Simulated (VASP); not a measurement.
# Ba₈C: nudged elastic band

Ba₈C, defect, 9 atoms in the cell. PBE, nudged elastic band; PAW potentials Ba_sv, C (PBE set).

Path: an interstitial C atom hops to the next site of its kind; Moving images: 3.

## Input

INCAR.step1:
```
ALGO = Normal
EDIFF = 1E-6
EDIFFG = -0.02
ENCUT = 400
IBRION = 2
ISIF = 2
ISMEAR = 1
KPAR = 6
LASPH = T
LCHARG = F
LREAL = F
LWAVE = F
NELM = 100
NSW = 100
POTIM = 0.5
PREC = Normal
SIGMA = 0.1
```

INCAR.step3:
```
ALGO = Normal
EDIFF = 1E-6
EDIFFG = -0.05
ENCUT = 400
IBRION = 1
IMAGES = 3
ISMEAR = 1
KPAR = 2
LASPH = T
LCHARG = F
LREAL = F
LWAVE = F
NELM = 100
NSW = 100
POTIM = 0.3
PREC = Normal
SIGMA = 0.1
SPRING = -5
```

KPOINTS:
```
k-points
0
Gamma
  3 3 3
```

00/POSCAR:
```
Ba8C
1.0
    8.6232273958      0.0000000000      0.0000000000
   -4.3116136980      7.4679339874      0.0000000000
    0.0000000000      0.0000000000      7.8268266000
Ba C
8 1
Direct
    0.0147841317      0.0295682634      0.0200397237
    0.0147841317      0.0295682634      0.4799602763
    0.0147841317      0.4852158683      0.0200397237
    0.0147841317      0.4852158683      0.4799602763
    0.5000000000      0.0000000000      0.9927739627
    0.5000000000      0.0000000000      0.5072260373
    0.4704317366      0.4852158683      0.0200397237
    0.4704317366      0.4852158683      0.4799602763
    0.1666666667      0.3333333333      0.2500000000
```

01/POSCAR:
```
Ba8C
1.0
    8.6232273958      0.0000000000      0.0000000000
   -4.3116136980      7.4679339874      0.0000000000
    0.0000000000      0.0000000000      7.8268266000
Ba C
8 1
Direct
    0.0166513394      0.0305018459      0.0200396599
    0.0166513394      0.0305018459      0.4799603401
    0.0166513394      0.4861494935      0.0200396599
    0.0166513394      0.4861494935      0.4799603401
    0.5166512966      0.0083256483      0.9995903391
    0.5166512966      0.0083256483      0.5004096609
    0.4870830617      0.4935415309      0.0132232100
    0.4870830617      0.4935415309      0.4867767900
    0.0925925926      0.2962962963      0.2500000000
```

02/POSCAR:
```
Ba8C
1.0
    8.6232273958      0.0000000000      0.0000000000
   -4.3116136980      7.4679339874      0.0000000000
    0.0000000000      0.0000000000      7.8268266000
Ba C
8 1
Direct
    0.0185185470      0.0314354283      0.0200395961
    0.0185185470      0.0314354283      0.4799604039
    0.0185185470      0.4870831187      0.0200395961
    0.0185185470      0.4870831187      0.4799604039
    0.5333025932      0.0166512966      1.0064067156
    0.5333025932      0.0166512966      0.4935932844
    0.5037343868      0.5018671934      0.0064066963
    0.5037343868      0.5018671934      0.4935933037
    0.0185185185      0.2592592593      0.2500000000
```

03/POSCAR:
```
Ba8C
1.0
    8.6232273958      0.0000000000      0.0000000000
   -4.3116136980      7.4679339874      0.0000000000
    0.0000000000      0.0000000000      7.8268266000
Ba C
8 1
Direct
    0.0203857547      0.0323690107      0.0200395322
    0.0203857547      0.0323690107      0.4799604678
    0.0203857547      0.4880167439      0.0200395322
    0.0203857547      0.4880167439      0.4799604678
    0.5499538898      0.0249769449      1.0132230920
    0.5499538898      0.0249769449      0.4867769080
    0.5203857119      0.5101928560     -0.0004098174
    0.5203857119      0.5101928560      0.5004098174
   -0.0555555556      0.2222222222      0.2500000000
```

04/POSCAR:
```
Ba8C
1.0
    8.6232273958      0.0000000000      0.0000000000
   -4.3116136980      7.4679339874      0.0000000000
    0.0000000000      0.0000000000      7.8268266000
Ba C
8 1
Direct
    0.0222529624      0.0333025932      0.0200394684
    0.0222529624      0.0333025932      0.4799605316
    0.0222529624      0.4889503691      0.0200394684
    0.0222529624      0.4889503691      0.4799605316
    0.5666051864      0.0333025932      1.0200394684
    0.5666051864      0.0333025932      0.4799605316
    0.5370370370      0.5185185185     -0.0072263311
    0.5370370370      0.5185185185      0.5072263311
   -0.1296296297      0.1851851852      0.2500000000
```

POSCAR.step1:
```
Ba8C
1.0
    8.6232273958      0.0000000000      0.0000000000
   -4.3116136980      7.4679339874      0.0000000000
    0.0000000000      0.0000000000      7.8268266000
Ba C
8 1
Direct
    0.0000000000      0.0000000000      0.0000000000
    0.0000000000      0.0000000000      0.5000000000
    0.0000000000      0.5000000000      0.0000000000
    0.0000000000      0.5000000000      0.5000000000
    0.5000000000      0.0000000000      0.0000000000
    0.5000000000      0.0000000000      0.5000000000
    0.5000000000      0.5000000000      0.0000000000
    0.5000000000      0.5000000000      0.5000000000
    0.1666666667      0.3333333333      0.2500000000
```

POSCAR.step2:
```
Ba8C
1.0
    8.6232273958      0.0000000000      0.0000000000
   -4.3116136980      7.4679339874      0.0000000000
    0.0000000000      0.0000000000      7.8268266000
Ba C
8 1
Direct
    0.0000000000      0.0000000000      0.0000000000
    0.0000000000      0.0000000000      0.5000000000
    0.0000000000      0.5000000000      0.0000000000
    0.0000000000      0.5000000000      0.5000000000
    0.5000000000      0.0000000000      0.0000000000
    0.5000000000      0.0000000000      0.5000000000
    0.5000000000      0.5000000000      0.0000000000
    0.5000000000      0.5000000000      0.5000000000
   -0.1666666667      0.1666666667      0.2500000000
```

Commands (each step's output is kept before the next begins):
```
cat potpaw_PBE.64/Ba_sv/POTCAR potpaw_PBE.64/C/POTCAR > POTCAR
cp INCAR.step1 INCAR
cp POSCAR.step1 POSCAR
mpirun -np 6 vasp_std > vasp.out
cp POSCAR.step2 POSCAR
mpirun -np 6 vasp_std > vasp.out
# 00 and 04 hold the relaxed ends, the second shifted as a whole so that the mean position stays; the images between are interpolated (pair-distance (IDPP))
cp INCAR.step3 INCAR
mpirun -np 6 vasp_std > vasp.out
```

## Result

- Barrier (eV): 0.379
- Barrier of the reverse step (eV): 0.379
- Energy of the second end over the first (eV): 0.000
- Top of the path (share of its length): 0.50
- Length of the path (Å): 2.56
- Steps of the band: 10
- Ionic steps, all stages: 32
- Electronic steps, all stages: 407

Energy along the relaxed band:

| Image | Distance along the path (Å) | Energy above the first end (eV) | Slope along the path (eV/Å) | Largest force across the path (eV/Å) |
|---|---|---|---|---|
| 0 | 0.000 | 0.000 | relaxed end |  |
| 1 | 0.643 | 0.198 | 0.473 | 0.048 |
| 2 | 1.279 | 0.379 | 0.000 | 0.031 |
| 3 | 1.916 | 0.198 | -0.473 | 0.050 |
| 4 | 2.559 | -0.000 | relaxed end |  |

The two ends have the same energy within 0.01 eV.

Limits: the cell holds 9 atoms, so the vacancy or interstitial meets its own images and the barrier isn't that of a lone defect; the middle image stays on the straight, symmetric line between the sites; a way around it wasn't tried.

VASP 6.6.1 took 417 s on 6 cores (Intel Xeon Platinum 8488C (Sapphire Rapids)), a shared host.
